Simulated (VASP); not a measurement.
# Sr2B2C (P4/mmm) in VASP: notebook, part 2 of 2

VASP 6.6.1. The steps go on from the part before.

### Step 3. Relaxation of cell and atoms, PBE (random cell by space group and Wyckoff sites (P4/mmm, No. 123))

File INCAR:

```
SYSTEM = Sr2B2C
PREC = Accurate
ENCUT = 600
EDIFF = 1E-6
ISMEAR = 0
SIGMA = 0.1
LREAL = .False.
LASPH = .True.
NELM = 60
ALGO = Normal
ISIF = 3
LWAVE = .False.
LCHARG = .False.
GGA = PE
IBRION = 2
NSW = 100
EDIFFG = -0.01
```

File KPOINTS:

```
Automatic mesh
0
Gamma
  8 8 6
  0 0 0
```

File POSCAR:

```
Sr2B2C
1.0
    4.5334818228      0.0000000000      0.0000000000
    0.0000000000      4.5334818228      0.0000000000
    0.0000000000      0.0000000000      6.3996473652
Sr B C
2 2 1
Direct
    0.0000000000      0.0000000000      0.0000000000
    0.0000000000      0.0000000000      0.5000000000
    0.5000000000      0.0000000000      0.0000000000
    0.0000000000      0.5000000000      0.0000000000
    0.5000000000      0.5000000000      0.0000000000
```

Potentials or basis: VASP PAW PBE potentials, release 64 (Sr_sv, B, C).

Started as:

```
$ cat potpaw_PBE.64/Sr_sv/POTCAR potpaw_PBE.64/B/POTCAR potpaw_PBE.64/C/POTCAR > POTCAR
$ mpirun -np 1 vasp_std > vasp.out
```

OUTCAR:

```text
SYSTEM = Sr2B2C
   PREC = Accurate
   ENCUT = 600
   EDIFF = 1E-6
   ISMEAR = 0
   LREAL = .False.
   LASPH = .True.
   NELM = 60
   ISIF = 3
   GGA = PE
   IBRION = 2
   NSW = 100
   EDIFFG = -0.01

 ion  position               nearest neighbor table
   1  0.000  0.000  0.000-   3 2.27   4 2.27   4 2.27   3 2.27   2 3.20   2 3.20   5 3.21   5 3.21
                             5 3.21   5 3.21
   2  0.000  0.000  0.500-   1 3.20   1 3.20
   3  0.500  0.000  0.000-   1 2.27   1 2.27
   4  0.000  0.500  0.000-   1 2.27   1 2.27
   5  0.500  0.500  0.000-   1 3.21   1 3.21   1 3.21   1 3.21

  LATTYP: Found a simple tetragonal cell.
 ALAT       =     4.5334818228
 C/A-ratio  =     1.4116406805

  Lattice vectors:

 A1 = (   4.5334818228,   0.0000000000,   0.0000000000)
 A2 = (   0.0000000000,   4.5334818228,   0.0000000000)
 A3 = (   0.0000000000,   0.0000000000,   6.3996473652)

Analysis of symmetry for initial positions (statically):
=====================================================================
 Subroutine PRICEL returns:
 Original cell was already a primitive cell.

 Routine SETGRP: Setting up the symmetry group for a
 simple tetragonal supercell.
[... 182 lines left out ...]
  -------------------------------------------------------------------------------------
  Total        0.5995292      0.5995292      0.4630451      0.0000000      0.0000000      0.0000000
  in kB        7.3029972      7.3029972      5.6404547      0.0000000      0.0000000      0.0000000
  external PRESSURE =       6.7488164 kB  Pullay stress =       0.0000000 kB
[... 182 lines left out ...]
--------------------------------------- Ionic step        6  -------------------------------------------

 number of electron      29.9999999 magnetization

 Free energy of the ion-electron system (eV)
  ---------------------------------------------------
  ext. energy  EPLUGINS =         0.00000000
  ---------------------------------------------------
  free energy    TOTEN  =       -13.24577249 eV

  energy without entropy =      -13.23484879  energy(sigma->0) =      -13.24031064

 E-fermi :   1.3739     XC(G=0):  -7.8752

 val. band max:        1.3737744723   @ k =   0.5000   0.3750   0.0000
 cond. band min:       1.3810209288   @ k =   0.1250   0.1250   0.3333
 fundamental gap:      0.0072464565
 Fermi energy:         1.3738865651

 k-point     1 :       0.0000    0.0000    0.0000
  band No.  band energies     occupation
      1     -36.1133      2.00000
      2     -32.9430      2.00000
      3     -18.2275      2.00000
      4     -17.9896      2.00000
      5     -17.9896      2.00000
      6     -15.4155      2.00000
[... 505 lines left out ...]
      6     -15.5502      2.00000
[... 11 lines left out ...]
     18       2.7295      0.00000
     19       2.7464      0.00000

 [... further k-points ...]

------------------------ aborting loop because EDIFF is reached ----------------------------------------

  FORCE on cell =-STRESS in cart. coord.  units (eV):
  Direction    XX          YY          ZZ          XY          YZ          ZX
  --------------------------------------------------------------------------------------
  -------------------------------------------------------------------------------------
  Total        0.0218241      0.0218241      0.0145613      0.0000000     -0.0000000      0.0000000
  in kB        0.2505462      0.2505462      0.1671672      0.0000000     -0.0000000      0.0000000
  external PRESSURE =       0.2227532 kB  Pullay stress =       0.0000000 kB
[... 20 lines left out ...]
  FREE ENERGIE OF THE ION-ELECTRON SYSTEM (eV)
  ---------------------------------------------------
  free  energy   TOTEN  =       -13.2457724904 eV

  energy  without entropy=      -13.2348487907  energy(sigma->0) =      -13.24031064

 reached required accuracy - stopping structural energy minimisation
```

CONTCAR:

```text
Sr2B2C
   1.00000000000000
     4.5805071920717531   -0.0000000000000000    0.0000000000000000
    -0.0000000000000000    4.5805071920717531    0.0000000000000000
    -0.0000000000000000   -0.0000000000000000    6.6516979008097410
  Sr              B               C
     2     2     1
Direct
     0.0000000000000000    0.0000000000000000    1.0000000000000000
     0.0000000000000000    0.0000000000000000    0.5000000000000000
     0.5000000000000000    0.0000000000000000    1.0000000000000000
     1.0000000000000000    0.5000000000000000    0.0000000000000000
     0.5000000000000000    0.5000000000000000    0.0000000000000000

  0.00000000E+00  0.00000000E+00  0.00000000E+00
  0.00000000E+00  0.00000000E+00  0.00000000E+00
  0.00000000E+00  0.00000000E+00  0.00000000E+00
  0.00000000E+00  0.00000000E+00  0.00000000E+00
  0.00000000E+00  0.00000000E+00  0.00000000E+00
```

Wall time 8.5 min (1 thread of Intel Xeon Platinum 8488C (Sapphire Rapids), shared host); peak memory 0.4 GiB.

What came out:

* Free energy: -13.2458 eV
* Relaxed volume: 27.91 Å³/atom
* Relaxed cell: a = 4.581 Å, b = 4.581 Å, c = 6.652 Å, α = 90.00°, β = 90.00°, γ = 90.00°
* Space group after relaxing (to 0.05 Å): P4/mmm (No. 123)
* Energy gained by relaxing: 3.1 meV/atom
* Ionic steps: 6
* Pressure after relaxing: 0.0 GPa
* Band gap on the k mesh: none (metal or under the smearing width)

The path:
```csv
step,energy change (eV),largest force (eV/Å),pressure (GPa),volume (Å³)
1,0.0000,0.0000,0.67,131.53
2,-0.0068,0.0000,0.36,133.65
3,-0.0095,0.0000,0.05,135.97
4,-0.0115,0.0000,0.05,136.64
5,-0.0149,0.0000,0.03,138.64
6,-0.0153,0.0000,0.02,139.56
```

Final structure:
```yaml
crystal:
  lattice:
    - [4.58051, 0.00000, 0.00000]
    - [0.00000, 4.58051, 0.00000]
    - [0.00000, 0.00000, 6.65170]
  atoms:
    - { symbol: Sr, position: [0.00000, 0.00000, 0.00000] }
    - { symbol: Sr, position: [0.00000, 0.00000, 0.50000] }
    - { symbol: B, position: [0.50000, 0.00000, 0.00000] }
    - { symbol: B, position: [0.00000, 0.50000, 0.00000] }
    - { symbol: C, position: [0.50000, 0.50000, 0.00000] }
```

Levels at points of the mesh, in eV from the Fermi level:
```csv
k point,band 13,band 14,band 15,band 16,band 17,band 18
"(0.00, 0.00, 0.00)",-2.63,-1.99,-1.25,0.85,1.32,1.47
"(0.50, 0.00, 0.00)",-2.11,-1.00,-0.33,0.28,1.14,1.25
"(0.50, 0.50, 0.00)",-1.11,-1.11,-0.61,-0.38,0.51,0.93
"(0.00, 0.00, 0.50)",-2.63,-2.63,0.22,0.51,1.78,1.96
"(0.50, 0.00, 0.50)",-2.10,-0.96,-0.91,1.45,1.72,1.80
"(0.50, 0.50, 0.50)",-0.89,-0.89,-0.69,-0.61,1.58,1.78
```

### Step 4. Single point, PBE (random cell by space group and Wyckoff sites (P4/mmm, No. 123))

File INCAR:

```
SYSTEM = Sr2B2C
  ALGO = Fast
  EDIFF = 1E-6
  ENCUT = 520
  GGA = PE
  ISIF = 2
  ISMEAR = 0
  LASPH = .True.
  LCHARG = .False.
  LREAL = .False.
  LWAVE = .False.
  NBANDS = 23
  NELM = 60
  PREC = Accurate
  SIGMA = 0.1
```

File KPOINTS:

```
k-points
0
Gamma
  4 4 4
  0 0 0
```

POSCAR: that of step 3 with these lines changed.

```diff
@@ -2,5 +2,5 @@
 1.0
-    4.5334818228      0.0000000000      0.0000000000
-    0.0000000000      4.5334818228      0.0000000000
-    0.0000000000      0.0000000000      6.3996473652
+    3.7890309600      0.0000000000      0.0000000000
+    0.0000000000      3.7890309600      0.0000000000
+    0.0000000000      0.0000000000      5.2466718300
 Sr B C
```

Potentials or basis: VASP PAW PBE potentials, release 64 (Sr_sv, B, C).

Started as:

```
$ cat potpaw_PBE.64/Sr_sv/POTCAR potpaw_PBE.64/B/POTCAR potpaw_PBE.64/C/POTCAR > POTCAR
$ mpirun -np 1 vasp_std > vasp.out
```

OUTCAR:

```text
SYSTEM = Sr2B2C
   EDIFF = 1E-6
   ENCUT = 520
   GGA = PE
   ISIF = 2
   ISMEAR = 0
   LASPH = .True.
   LREAL = .False.
   NELM = 60
   PREC = Accurate

 ion  position               nearest neighbor table
   1  0.000  0.000  0.000-   3 1.89   4 1.89   4 1.89   3 1.89   2 2.62   2 2.62   5 2.68   5 2.68
                             5 2.68   5 2.68   2 4.61   2 4.61   2 4.61   2 4.61   2 4.61   2 4.61
   2  0.000  0.000  0.500-   1 2.62   1 2.62   4 3.24   3 3.24   3 3.24   4 3.24   4 3.24   4 3.24
                             3 3.24   3 3.24   1 4.61   1 4.61   1 4.61   1 4.61   1 4.61   1 4.61
   3  0.500  0.000  0.000-   1 1.89   5 1.89   5 1.89   1 1.89   2 3.24   2 3.24   2 3.24   2 3.24

[... 670 lines left out ...]
  Total       15.3346207     15.3346207     12.0540133      0.0000000      0.0000000      0.0000000
  in kB      326.1695472    326.1695472    256.3905654      0.0000000      0.0000000      0.0000000
  external PRESSURE =     302.9098866 kB  Pullay stress =       0.0000000 kB

 VOLUME and BASIS-vectors are now :
 -----------------------------------------------------------------------------
  energy-cutoff  :      520.00
  volume of cell :       75.33
      direct lattice vectors                 reciprocal lattice vectors
     3.789030960  0.000000000  0.000000000     0.263919723  0.000000000  0.000000000
     0.000000000  3.789030960  0.000000000     0.000000000  0.263919723  0.000000000
     0.000000000  0.000000000  5.246671830     0.000000000  0.000000000  0.190597017

 POSITION                                       TOTAL-FORCE (eV/Angst)
 -----------------------------------------------------------------------------------
      0.00000      0.00000      0.00000         0.000000      0.000000      0.000000
      0.00000      0.00000      2.62334         0.000000      0.000000      0.000000
      1.89452      0.00000      0.00000         0.000000      0.000000      0.000000
      0.00000      1.89452      0.00000         0.000000      0.000000      0.000000
      1.89452      1.89452      0.00000         0.000000      0.000000      0.000000
 -----------------------------------------------------------------------------------
    total drift:                               -0.000000      0.000000     -0.000000

  FREE ENERGIE OF THE ION-ELECTRON SYSTEM (eV)
  ---------------------------------------------------
  free  energy   TOTEN  =       -10.0526531341 eV

  energy  without entropy=      -10.0308439766  energy(sigma->0) =      -10.04174856
```

OSZICAR:

```text
N       E                     dE             d eps       ncg     rms          rms(c)
DAV:   1     0.159071304314E+03    0.15907E+03   -0.15179E+04   828   0.124E+03
DAV:   2    -0.430141233704E+01   -0.16337E+03   -0.15288E+03  1030   0.267E+02
DAV:   3    -0.148464560812E+02   -0.10545E+02   -0.10312E+02  1418   0.534E+01
[... 11 lines left out ...]
RMM:  15    -0.100526412661E+02   -0.14484E-04   -0.12074E-04  1246   0.323E-02    0.779E-03
RMM:  16    -0.100526485988E+02   -0.73327E-05   -0.57452E-05  1069   0.214E-02    0.687E-03
RMM:  17    -0.100526510677E+02   -0.24688E-05   -0.23905E-05  1000   0.144E-02    0.213E-03
RMM:  18    -0.100526524232E+02   -0.13555E-05   -0.11311E-05   844   0.917E-03    0.186E-03
RMM:  19    -0.100526531341E+02   -0.71083E-06   -0.60951E-06   753   0.687E-03
   1 F= -.10052653E+02 E0= -.10041749E+02  d E =-.218092E-01
```

Run time: 32 s. Hardware: 1 thread of Intel Xeon Platinum 8488C (Sapphire Rapids), shared host; peak memory 0.19 GiB.

What came out:

* Free energy: -10.0527 eV
* Pressure: 30.3 GPa
* Band gap on the k mesh: none (metal or under the smearing width)

Levels at points of the mesh, in eV from the Fermi level:
```csv
k point,band 13,band 14,band 15,band 16,band 17,band 18
"(0.00, 0.00, 0.00)",-4.30,-2.28,-0.30,0.20,0.20,0.40
"(0.50, 0.00, 0.00)",-2.78,-0.82,-0.70,-0.13,0.61,0.64
"(0.50, 0.50, 0.00)",-4.17,-2.94,-2.30,-1.39,0.16,0.84
"(0.00, 0.00, 0.50)",-5.18,-1.03,-0.67,0.42,2.32,2.32
"(0.50, 0.00, 0.50)",-2.71,-2.06,-1.08,0.99,2.12,2.86
"(0.50, 0.50, 0.50)",-3.33,-3.03,-2.93,-1.11,1.63,1.63
```

Caveat: the k mesh is coarse (spacing up to 0.41 Å⁻¹), so the values aren't converged; the pressure on the cell as given is tens of GPa.

### Step 5. Summary

```csv
task,cell,k mesh,cutoff (eV),mesh quality,gap on the mesh (eV),pressure (GPa)
single point,"random cell by space group and Wyckoff sites (P4/mmm, No. 123)",8 × 8 × 6,520,not flagged,none,0.1
relaxation of cell and atoms,"relaxed from: random cell by space group and Wyckoff sites (P4/mmm, No. 123)",8 × 8 × 6,600,not flagged,none,0.0
single point,"random cell by space group and Wyckoff sites (P4/mmm, No. 123)",4 × 4 × 4,520,coarse,none,30.3
```

Alike in all rows: level PBE; potentials or basis VASP PAW PBE potentials, release 64 (Sr_sv, B, C); no spin polarisation; smearing gaussian 0.1 eV.

Caveats: some runs use coarse meshes; the pressure on the cell as given is tens of GPa (some runs).

Total energies depend on the potentials used, so only differences within one code and one set of settings carry meaning.
